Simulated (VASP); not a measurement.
Here is the system:

```
Sn
1.0
    0.00000     3.32689     3.32689
    3.32689     0.00000     3.32689
    3.32689     3.32689     0.00000
Sn
2
Direct
  0.00000   0.00000   0.00000
  0.25000   0.25000   0.25000
```

The numbers are results of PBE GGA, VASP's PBE PAW potentials (set 64) (plane waves; VASP 6.6.1), not measurements. Numerical set-up: 520 eV cut-off, 9×9×9 Γ-centred mesh, first-order Methfessel-Paxton smearing of 0.10 eV, potentials Sn_d.

Unless said otherwise, spin-orbit coupling is left out, though it shifts the bands of the heavy elements here.

Problem. Predict the energy per atom (σ→0), band gap (on the k-mesh) with the smallest direct gap where there is one.

Solution. 
| Property | Value |
|---|---|
| band gap (on the k-mesh) | none (metal, semimetal or under 0.01 eV) |
| energy per atom (σ→0) | -3.844 eV/atom |

The compound is Sn in the diamond structure, grey tin, stable below 13 °C. It was relaxed first, which changed the volume by +8 %. The start is the result of an earlier pass.
